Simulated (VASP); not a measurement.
A convergence study with VASP on EuS (rock salt): one setting is varied, all else stays as given below, so the limit is that of these other settings.

```xyz
2
Lattice="0.0000 2.9850 2.9850 2.9850 0.0000 2.9850 2.9850 2.9850 0.0000" Properties=species:S:1:pos:R:3 pbc="T T T"
Eu     0.0000     0.0000     0.0000
S      2.9850     2.9850     2.9850
```

Method: PBE GGA, VASP's PBE PAW potentials (set 64) (plane waves; VASP 6.6.1). The tightest run used: 550 eV cut-off, 17×17×17 Γ-centred mesh, tetrahedra with Blöchl corrections, potentials Eu_2 S.

The 4f electrons are frozen in the core of the lanthanide potential, so 4f levels, which can set the real gap, and their magnetism are missing.

The reference is 17×17×17 mesh, which took about 60 core-seconds. The timings are rough (shared machines, no repeats); factors under 2 mean little.

### Question
Of the settings 3×3×3 mesh; 4×4×4 mesh; 5×5×5 mesh; 6×6×6 mesh; 7×7×7 mesh; 8×8×8 mesh; 9×9×9 mesh; 10×10×10 mesh; 11×11×11 mesh; 12×12×12 mesh; 13×13×13 mesh; 14×14×14 mesh; 15×15×15 mesh; 16×16×16 mesh; 17×17×17 mesh, which is the lowest that keeps the difference from the reference in the stress, largest component (GPa) within 0.1 from there on, and what does it cost?

### Answer
4×4×4 mesh; its cost over the reference is about 1/10.
```tsv
setting	difference in the stress, largest component (GPa)	cost over the reference
3×3×3 mesh	0.38	about 1/10
4×4×4 mesh	0.09	about 1/10
5×5×5 mesh	0.02	about 1/9
6×6×6 mesh	0.01	about 1/7
7×7×7 mesh	0.00	about 1/6
8×8×8 mesh	0.00	about 1/5
9×9×9 mesh	0.00	about 1/4
10×10×10 mesh	0.00	about 1/3
11×11×11 mesh	0.00	about 1/2
12×12×12 mesh	0.00	about 1/2
13×13×13 mesh	0.00	within a factor of 2
14×14×14 mesh	0.00	within a factor of 2
15×15×15 mesh	0.00	within a factor of 2
16×16×16 mesh	0.01	within a factor of 2
17×17×17 mesh	0.00	reference
```

Left out are rungs that failed or repeat a setting and relaxations that didn't move; long series are thinned to 24 rows.

The compound is EuS in the rock salt structure. The cell was not relaxed at this level.
